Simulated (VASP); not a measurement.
# LuAlAs2 (P1) in VASP: single point with PBEsol

Aim: the single point of LuAlAs2 with PBEsol.

All numbers are computed with VASP 6.6.1; they aren't measurements. Logs are shortened: lines on timing, memory, paths and dates and some standing lists are left out, and cuts for length are marked.

### 1 The cell of the first run

The typed cell holds 4 atoms: a = 6.757 Å, b = 6.757 Å, c = 6.757 Å, α = 33.67°, β = 33.67°, γ = 33.67°.

### 2 Single point, PBEsol

File INCAR:

```
SYSTEM = LuAlAs2
  PREC = Accurate
  ENCUT = 520
  EDIFF = 1E-6
  ISMEAR = -1
  SIGMA = 0.039
  LREAL = .FALSE.
  LASPH = .TRUE.
  NELM = 80
  ALGO = Normal
  ISIF = 2
  LWAVE = .FALSE.
  LCHARG = .TRUE.
  GGA = PS
  LELF = .TRUE.
  LVHAR = .TRUE.
  NBANDS = 27
```

File KPOINTS:

```
Automatic mesh
0
G
  4 4 4
  0 0 0
```

File POSCAR:

```
LuAlAs2
1.0
    1.9569960000      1.1298720000      6.3684470000
   -1.9569960000      1.1298720000      6.3684470000
    0.0000000000     -2.2597440000      6.3684470000
Al Lu As
1 1 2
Direct
    0.9832410758      0.0261624717     -0.0033925059
    0.4923358117      0.5215423099      0.4871832832
    0.2264156940      0.2939125106      0.2768221839
    0.7639917530      0.7580801415      0.7303904405
```

Potentials or basis: VASP PAW PBE potentials, release 64 (Al, Lu, As).

Started as:

```bash
$ cat potpaw_PBE.64/Al/POTCAR potpaw_PBE.64/Lu/POTCAR potpaw_PBE.64/As/POTCAR > POTCAR
$ mpirun -np 1 vasp_std > vasp.out
```

OUTCAR:

```text
SYSTEM = LuAlAs2
   PREC = Accurate
   ENCUT = 520
   EDIFF = 1E-6
   ISMEAR = -1
   LREAL = .FALSE.
   LASPH = .TRUE.
   NELM = 80
   ISIF = 2
   GGA = PS

 ion  position               nearest neighbor table
   1  0.983  0.026  0.997-   3 2.57   3 2.61   3 2.68   4 2.71   4 2.71   4 2.84
   2  0.492  0.522  0.487-   4 2.70   4 2.78   4 2.80   3 2.86   3 2.96   3 3.01
   3  0.226  0.294  0.277-   1 2.57   1 2.61   1 2.68   2 2.86   2 2.96   2 3.01
   4  0.764  0.758  0.730-   2 2.70   1 2.71   1 2.71   2 2.78   2 2.80   1 2.84

  LATTYP: Found a trigonal (rhomboedric) cell.
 ALAT       =     6.7574818736
 COS(alpha) =     0.8322586659

  Lattice vectors:

 A1 = (   1.9569960000,   1.1298720000,   6.3684470000)
 A2 = (  -1.9569960000,   1.1298720000,   6.3684470000)
 A3 = (   0.0000000000,  -2.2597440000,   6.3684470000)

Analysis of symmetry for initial positions (statically):
=====================================================================
 Subroutine PRICEL returns:
 Original cell was already a primitive cell.

 Routine SETGRP: Setting up the symmetry group for a
 trigonal (rhombohedral) supercell.

 Subroutine GETGRP returns: Found  1 space group operations
 (whereof  1 operations were pure point group operations)
 out of a pool of 12 trial point group operations.

The static configuration has the point symmetry C_1 .

Analysis of symmetry for dynamics (positions and initial velocities):
=====================================================================
 Subroutine PRICEL returns:
 Original cell was already a primitive cell.

 Routine SETGRP: Setting up the symmetry group for a
 trigonal (rhombohedral) supercell.

 Subroutine GETGRP returns: Found  1 space group operations
 (whereof  1 operations were pure point group operations)
 out of a pool of 12 trial point group operations.

The dynamic configuration has the point symmetry C_1 .

 Subroutine INISYM returns: Found  1 space group operations
 (whereof  1 operations are pure point group operations),
 and found     1 'primitive' translations

----------------------------------------------------------------------------------------

                                     Primitive cell

  volume of cell :      84.4897

  direct lattice vectors                    reciprocal lattice vectors
     1.956996000  1.129872000  6.368447000     0.255493624  0.147509334  0.052341385
    -1.956996000  1.129872000  6.368447000    -0.255493624  0.147509334  0.052341385
     0.000000000 -2.259744000  6.368447000     0.000000000 -0.295018669  0.052341385

  length of vectors
     6.757481874  6.757481874  6.757481790     0.299625793  0.299625793  0.299625826

  position of ions in fractional coordinates (direct lattice)
     0.983241076  0.026162472  0.996607494
     0.492335812  0.521542310  0.487183283
     0.226415694  0.293912511  0.276822184
     0.763991753  0.758080142  0.730390441

  ion indices of the primitive-cell ions
   primitive index   ion index
                 1           1
                 2           2
                 3           3
                 4           4

----------------------------------------------------------------------------------------

 KPOINTS: Automatic mesh

Automatic generation of k-mesh.
 Grid dimensions read from file:
 generate k-points for:    4    4    4

 Generating k-lattice:

  Cartesian coordinates                     Fractional coordinates (reciprocal lattice)
     0.063873406  0.036877334  0.013085346     0.250000000 -0.000000000  0.000000000
    -0.063873406  0.036877334  0.013085346    -0.000000000  0.250000000  0.000000000
     0.000000000 -0.073754667  0.013085346     0.000000000  0.000000000  0.250000000

  Length of vectors
     0.074906448  0.074906448  0.074906456

  Shift w.r.t. Gamma in fractional coordinates (k-lattice)
     0.000000000  0.000000000  0.000000000

 Subroutine IBZKPT returns following result:
 ===========================================

 Found     36 irreducible k-points:

 Following reciprocal coordinates:
            Coordinates               Weight
  0.000000  0.000000  0.000000      1.000000
  0.250000  0.000000  0.000000      2.000000
  0.000000  0.250000  0.000000      2.000000
  0.000000  0.000000  0.250000      2.000000
  0.500000  0.000000  0.000000      1.000000
  0.000000  0.500000  0.000000      1.000000
[... 16 lines left out ...]
  0.250000  0.250000  0.250000      2.000000
  0.500000  0.250000  0.250000      2.000000
 [... further k-points ...]
   k-points           NKPTS =     36   k-points in BZ     NKDIM =     36   number of bands    NBANDS=     27
   number of dos      NEDOS =    301   number of ions     NIONS =      4
   total plane-waves  NPLWV = 125000
   dimension x,y,z NGX =    50 NGY =   50 NGZ =   50
   dimension x,y,z NGXF=   100 NGYF=  100 NGZF=  100
   ions per type =               1   1   2
   NGX,Y,Z   is equivalent  to a cutoff of  12.30, 12.30, 12.30 a.u.
   NGXF,Y,Z  is equivalent  to a cutoff of  24.60, 24.60, 24.60 a.u.
 SYSTEM =  LuAlAs2
   PREC   = accura    normal or accurate (medium, high low for compatibility)
   ISTART =      0    job   : 0-new  1-cont  2-samecut
   ICHARG =      2    charge: 1-file 2-atom 10-const
   ISPIN  =      1    spin polarized calculation?
   LNONCOLLINEAR =      F non collinear calculations
   LSORBIT =      F    spin-orbit coupling
   LASPH  =      T    aspherical Exc in radial PAW
   ENCUT  =  520.0 eV  38.22 Ry    6.18 a.u.  12.56 12.56 12.56*2*pi/ulx,y,z
   NELM   =     80;   NELMIN=  2; NELMDL= -5     # of ELM steps
   EDIFF  = 0.1E-05   stopping-criterion for ELM
   LREAL  =      F    real-space projection
   EDIFFG = 0.1E-04   stopping-criterion for IOM
   NSW    =      0    number of steps for IOM
   IBRION =     -1    ionic relax: 0-MD 1-quasi-New 2-CG
   NFREE  =      0    steps in history (QN), initial steepest desc. (CG)
   ISIF   =      2    stress and relaxation
   ISYM   =      2    0-nonsym 1-usesym 2-fastsym
   POTIM  = 0.5000    time-step for ionic-motion
   TEBEG  =    0.0;   TEEND  =   0.0 temperature during run
   PSTRESS=    0.0 pullay stress
   NELECT =      38.0000    total number of electrons
   NUPDOWN=      -1.0000    fix difference up-down
   EMIN   =  10.00;   EMAX   =-10.00  energy-range for DOS
   EFERMI =   0.00;   METHOD = LEGACY
   ISMEAR =    -1;   SIGMA  =   0.04  broadening in eV -4-tet -1-fermi 0-gaus
   EFERMI_NEDOS =   21; number of points for ismear=-14 and -15
   IALGO  =     38    algorithm
   IMIX   =      4    mixing-type and parameters
     AMIX     =   0.40;   BMIX     =  1.00
     AMIX_MAG =   1.60;   BMIX_MAG =  1.00
  volume/ion in A,a.u.               =      21.12       142.54
  Fermi-wavevector in a.u.,A,eV,Ry     =   1.254300  2.370283 21.405612  1.573268
  Thomas-Fermi vector in A             =   2.388111
   LORBIT       =      0    0 simple, 1 ext, 2 COOP (PROOUT), +10 PAW based schemes
   GGA     = PS    functional components
   LHFCALC =     F    Hartree Fock is set to
   AEXX    =    0.0000 exact exchange contribution
   IVDW    =     0    specifies the selected vdW correction
   LEPSILON=     F    determine dielectric tensor
   LRPA    =     F    only Hartree local field effects (RPA)
 non-spin polarized calculation
  energy-cutoff  :      520.00
  volume of cell :       84.49
 maximum number of plane-waves:      2297
   NGX = 25   NGY = 25   NGZ = 25

 number of electron      38.0000005 magnetization

 Free energy of the ion-electron system (eV)
  ---------------------------------------------------
  ext. energy  EPLUGINS =         0.00000000
  ---------------------------------------------------
  free energy    TOTEN  =       -21.98114830 eV

  energy without entropy =      -21.97898757  energy(sigma->0) =      -21.98006793

 E-fermi :   4.7487     XC(G=0): -10.5245

 val. band max:        4.7479443445   @ k =   0.2500   0.2500   0.2500
 cond. band min:       4.9100551894   @ k =   0.0000   0.5000   0.5000
 fundamental gap:      0.1621108450
 Fermi energy:         4.7487310450

 k-point     1 :       0.0000    0.0000    0.0000
  band No.  band energies     occupation
      1     -51.6178      2.00000
      2     -22.3748      2.00000
      3     -22.2366      2.00000
      4     -22.2226      2.00000
      5      -7.6414      2.00000
      6      -5.5596      2.00000
[... 19 lines left out ...]
     26       8.8064      0.00000
     27       9.0644      0.00000

 k-point     2 :       0.2500    0.0000    0.0000
  band No.  band energies     occupation
      1     -51.6160      2.00000
      2     -22.3630      2.00000
      3     -22.2870      2.00000
      4     -22.2514      2.00000
      5      -6.9570      2.00000
      6      -5.4571      2.00000
[... 19 lines left out ...]
     26      10.5526      0.00000
     27      11.4998      0.00000

 k-point     3 :       0.0000    0.2500    0.0000
  band No.  band energies     occupation
      1     -51.6161      2.00000
      2     -22.3619      2.00000
      3     -22.2968      2.00000
      4     -22.2411      2.00000
      5      -6.9753      2.00000
      6      -5.4052      2.00000
[... 19 lines left out ...]
     26      10.3733      0.00000
     27      11.3558      0.00000

 k-point     4 :       0.0000    0.0000    0.2500
  band No.  band energies     occupation
      1     -51.6161      2.00000
      2     -22.3621      2.00000
      3     -22.2983      2.00000
      4     -22.2394      2.00000
      5      -6.9776      2.00000
      6      -5.3970      2.00000
[... 19 lines left out ...]
     26      10.3500      0.00000
     27      11.3441      0.00000
[... 516 lines left out ...]
      4     -22.2663      2.00000
      5      -5.6589      2.00000
      6      -5.6242      2.00000
[... 19 lines left out ...]
     26       9.9530      0.00000
     27      10.3233      0.00000

 k-point    23 :       0.2500    0.2500    0.2500
  band No.  band energies     occupation
      1     -51.6178      2.00000
      2     -22.3750      2.00000
      3     -22.2366      2.00000
      4     -22.2226      2.00000
      5      -7.4596      2.00000
      6      -5.9621      2.00000
[... 19 lines left out ...]
     26       8.0629      0.00000
     27      10.6257      0.00000

 k-point    24 :       0.5000    0.2500    0.2500
  band No.  band energies     occupation
      1     -51.6160      2.00000
      2     -22.3631      2.00000
      3     -22.2870      2.00000
      4     -22.2514      2.00000
      5      -6.7709      2.00000
      6      -5.7528      2.00000
[... 19 lines left out ...]
     26      10.1388      0.00000
     27      10.3956      0.00000

 [... further k-points ...]
[... 5 lines left out ...]
  --------------------------------------------------------------------------------------
  -------------------------------------------------------------------------------------
  Total       -1.0440158     -1.1950380     -1.3808233      0.2722782      0.4455262      0.7826846
  in kB      -19.7976515    -22.6614834    -26.1845265      5.1632068      8.4485056     14.8420328
  external PRESSURE =     -22.8812205 kB  Pullay stress =       0.0000000 kB

 VOLUME and BASIS-vectors are now :
 -----------------------------------------------------------------------------
  energy-cutoff  :      520.00
  volume of cell :       84.49
      direct lattice vectors                 reciprocal lattice vectors
     1.956996000  1.129872000  6.368447000     0.255493624  0.147509334  0.052341385
    -1.956996000  1.129872000  6.368447000    -0.255493624  0.147509334  0.052341385
     0.000000000 -2.259744000  6.368447000     0.000000000 -0.295018669  0.052341385

 POSITION                                       TOTAL-FORCE (eV/Angst)
 -----------------------------------------------------------------------------------
      1.87300     -1.11158     12.77517        -0.023249     -0.110359      0.170008
     -0.05716      0.04464      9.55943         0.172663      0.051268      0.627496
     -0.13209     -0.03764      5.07661         0.228094      0.236832     -0.235039
      0.01157      0.06925     14.34469        -0.377509     -0.177741     -0.562465
 -----------------------------------------------------------------------------------
    total drift:                                0.000036      0.000073     -0.000478

  FREE ENERGIE OF THE ION-ELECTRON SYSTEM (eV)
  ---------------------------------------------------
  free  energy   TOTEN  =       -21.9811482998 eV

  energy  without entropy=      -21.9789875689  energy(sigma->0) =      -21.98006793
```

Run time: 2.9 min. Hardware: 1 thread of Intel Xeon Platinum 8375C at 2.90GHz (Ice Lake), shared host; peak memory 0.41 GiB.

Results:

```
Free energy            : -21.9811 eV
Pressure               : -2.3 GPa
Largest force          : 0.700 eV/Å
Band gap on the k mesh : zero (band 19 reaches 5.16 eV, above the bottom of band 20 at 4.47 eV)
```

Forces in eV/Å, atoms in the order of the input:
```
Al  -0.023 -0.110  0.170
Lu   0.173  0.051  0.627
As   0.228  0.237 -0.235
As  -0.378 -0.178 -0.562
```

Levels at points of the mesh, in eV from the Fermi level:
| k point | band 17 | band 18 | band 19 | band 20 | band 21 | band 22 |
| --- | --- | --- | --- | --- | --- | --- |
| (0.00, 0.00, 0.00) | -0.22 | 0.18 | 0.41 | 1.35 | 2.16 | 2.29 |
| (0.50, 0.00, 0.00) | -2.61 | -1.87 | -0.67 | 1.17 | 1.31 | 3.23 |
| (0.00, 0.50, 0.00) | -2.59 | -1.69 | -0.61 | 1.21 | 1.45 | 3.18 |
| (0.00, 0.00, 0.50) | -2.60 | -1.65 | -0.59 | 1.23 | 1.45 | 3.18 |
| (0.50, 0.50, 0.00) | -1.80 | -1.52 | -1.38 | -0.28 | 0.27 | 3.20 |
| (0.50, 0.00, 0.50) | -1.80 | -1.53 | -1.38 | -0.28 | 0.28 | 3.18 |
| (0.00, 0.50, 0.50) | -1.71 | -1.53 | -1.43 | -0.22 | 0.16 | 3.06 |
| (0.50, 0.50, 0.50) | -1.29 | -0.23 | -0.16 | 1.74 | 2.07 | 2.20 |

Caveat: the k points lie up to 0.47 Å⁻¹ apart; the PAW data sets were made with another functional, which shifts forces and pressure a little; spin-orbit coupling is left out, which moves the levels of the heavy elements.
